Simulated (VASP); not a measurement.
Level of theory: PBEsol GGA, VASP's PBE PAW potentials (set 64) (plane waves; VASP 6.6.1).

Input for VASP

INCAR:
```
! general
SYSTEM               =  Si
PREC                 =  Accurate
ENCUT                =  500
LREAL                =  .FALSE.   ! projection in real space or not
LASPH                =  .TRUE.   ! aspherical one-centre terms

! electronic loop
EDIFF                =  1E-6
NELM                 =  100   ! most electronic steps
ALGO                 =  Normal   ! blocked Davidson

! smearing
ISMEAR               =  0   ! Gaussian
SIGMA                =  0.05

! functional
GGA                  =  PS

! ions
IBRION               =  2   ! conjugate gradients
NSW                  =  30   ! most ionic steps
ISIF                 =  3
EDIFFG               =  -0.01   ! ionic stop

! output
LWAVE                =  .FALSE.
LCHARG               =  .FALSE.

! other
LATTICE_CONSTRAINTS  =  .FALSE. .FALSE. .TRUE.
```

**POSCAR**
```
Si
1
    3.9308441460     0.0000000000     0.0000000000
    0.0000000000     3.9308441460     0.0000000000
    0.0000000000     0.0000000000     5.3248122405
Si
4
Direct
  0.0000000000   0.0000000000   0.0000000000
  0.5000000000   0.0000000000   0.2500000000
  0.5000000000   0.5000000000   0.5000000000
  0.0000000000   0.5000000000   0.7500000000
```

### KPOINTS
```
Automatic mesh
0
Gamma
6 6 4
0 0 0
```

POTCAR, in this order: Si (PBE.64 set). Program: vasp_std.

Output of the run:

**OSZICAR**
```
       N       E                     dE             d eps       ncg     rms          rms(c)
DAV:   1     0.283679855554E+02    0.28368E+02   -0.59474E+03   720   0.103E+03
DAV:   2    -0.210491816333E+02   -0.49417E+02   -0.45481E+02   960   0.137E+02
DAV:   3    -0.233100138304E+02   -0.22608E+01   -0.22326E+01   912   0.284E+01
DAV:   4    -0.233466953323E+02   -0.36682E-01   -0.36563E-01   904   0.439E+00
DAV:   5    -0.233476079187E+02   -0.91259E-03   -0.91235E-03   912   0.599E-01    0.678E+00
DAV:   6    -0.230621156941E+02    0.28549E+00   -0.13268E-01   840   0.200E+00    0.407E+00
DAV:   7    -0.229298684036E+02    0.13225E+00   -0.25979E-01   824   0.287E+00    0.229E-01
DAV:   8    -0.229309781446E+02   -0.11097E-02   -0.14291E-02   852   0.805E-01    0.920E-02
DAV:   9    -0.229310850434E+02   -0.10690E-03   -0.54390E-04   888   0.157E-01    0.817E-02
DAV:  10    -0.229311282326E+02   -0.43189E-04   -0.12950E-04   828   0.719E-02    0.352E-02
DAV:  11    -0.229311287507E+02   -0.51814E-06   -0.26814E-06   832   0.120E-02
   1 F= -.22931129E+02 E0= -.22931030E+02  d E =-.229311E+02
       N       E                     dE             d eps       ncg     rms          rms(c)
DAV:   1    -0.229311554635E+02   -0.27231E-04   -0.35140E-04   824   0.112E-01    0.132E-02
DAV:   2    -0.229311520996E+02    0.33639E-05   -0.12527E-05   840   0.232E-02    0.839E-03
DAV:   3    -0.229311494499E+02    0.26497E-05   -0.39482E-06   820   0.110E-02    0.241E-03
DAV:   4    -0.229311493749E+02    0.74994E-07   -0.11776E-07   440   0.258E-03
   2 F= -.22931149E+02 E0= -.22931066E+02  d E =-.206242E-04
```

### OUTCAR
```
------------------------ aborting loop because EDIFF is reached ----------------------------------------
  FORCE on cell =-STRESS in cart. coord.  units (eV):
  Direction    XX          YY          ZZ          XY          YZ          ZX
  --------------------------------------------------------------------------------------
  Total       -1.7417987     -1.7417987      0.0104884      0.0000000     -0.0000000      0.0000000
  in kB      -33.8954656    -33.8954656      0.2041048      0.0000000     -0.0000000      0.0000000
  external PRESSURE =     -22.5289421 kB  Pullay stress =       0.0000000 kB
  volume of cell :       82.33
      direct lattice vectors                 reciprocal lattice vectors
     3.930844146  0.000000000  0.000000000     0.254398283  0.000000000  0.000000000
     0.000000000  3.930844146  0.000000000     0.000000000  0.254398283  0.000000000
     0.000000000  0.000000000  5.328381320     0.000000000  0.000000000  0.187674256
 POSITION                                       TOTAL-FORCE (eV/Angst)
 -----------------------------------------------------------------------------------
      0.00000      0.00000      0.00000        -0.000000      0.000000     -0.000000
      1.96542      0.00000      1.33210         0.000000     -0.000000     -0.000000
      1.96542      1.96542      2.66419        -0.000000      0.000000     -0.000000
      0.00000      1.96542      3.99629         0.000000     -0.000000      0.000000
 -----------------------------------------------------------------------------------
    total drift:                               -0.000000     -0.000000     -0.000000
  FREE ENERGIE OF THE ION-ELECTRON SYSTEM (eV)
  ---------------------------------------------------
  free  energy   TOTEN  =       -22.9311493749 eV

  energy  without entropy=      -22.9309816460  energy(sigma->0) =      -22.93106551

 reached required accuracy - stopping structural energy minimisation
```
(Selected blocks of OUTCAR.)

**CONTCAR**
```
Si
   1.00000000000000
     3.9308441460000001    0.0000000000000000    0.0000000000000000
     0.0000000000000000    3.9308441460000001    0.0000000000000000
     0.0000000000000000    0.0000000000000000    5.3283813200798509
  Si
     4
Direct
     0.0000000000000000    0.0000000000000000    0.0000000000000000
     0.5000000000000000    0.0000000000000000    0.2500000000000000
     0.5000000000000000    0.5000000000000000    0.5000000000000000
     0.0000000000000000    0.5000000000000000    0.7500000000000000
```

### OUTCAR
```
 val. band max:        5.7045785579   @ k =   0.0000   0.0000   0.0000

 cond. band min:       5.8133176833   @ k =   0.0000   0.0000   0.2500


 Fermi energy:         5.7527323140

 k-point     1 :       0.0000    0.0000    0.0000
  band No.  band energies     occupation
      1      -6.2843      2.00000
      2      -2.0611      2.00000
      3      -2.0611      2.00000
      4       2.5101      2.00000
      5       2.5101      2.00000
      6       5.4259      2.00000
      7       5.4259      2.00000
      8       5.7046      1.82680
      9       5.9424      0.00000
     10       5.9424      0.00000
     11       7.9272      0.00000
     12       8.0824      0.00000

 k-point     2 :       0.1667    0.0000    0.0000
  band No.  band energies     occupation
      1      -6.0527      2.00000
      2      -2.2605      2.00000
      3      -1.8104      2.00000
      4       1.6606      2.00000
      5       2.6965      2.00000
      6       3.8935      2.00000
      7       4.8163      2.00000
      8       5.2810      2.00000
      9       6.1557      0.00000
     10       7.6642      0.00000
     11       8.1954      0.00000
     12       8.3212      0.00000

 k-point     3 :       0.3333    0.0000    0.0000
  band No.  band energies     occupation
      1      -5.3741      2.00000
      2      -3.0966      2.00000
      3      -1.0622      2.00000
      4       1.2732      2.00000
      5       1.8552      2.00000
      6       3.2278      2.00000
      7       3.2877      2.00000
      8       4.7825      2.00000
      9       6.7631      0.00000
     10       8.2176      0.00000
     11       9.0348      0.00000
     12       9.4547      0.00000

 k-point     4 :       0.5000    0.0000    0.0000
  band No.  band energies     occupation
      1      -4.3163      2.00000
      2      -4.3163      2.00000
      3       0.1700      2.00000
      4       0.1700      2.00000
      5       1.9738      2.00000
      6       1.9738      2.00000
...
```

The compound is Si in the diamond structure. This cell is a film held at an in-plane strain of +2 % and +2 %. Symmetry was kept, so distortions that lower it aren't found. The band edges are read on the 6 × 6 × 4 mesh of this four-atom cell, whose zone is folded. The mesh misses the true conduction-band minimum on the Γ–X line, so the gap between the printed edges is too large.
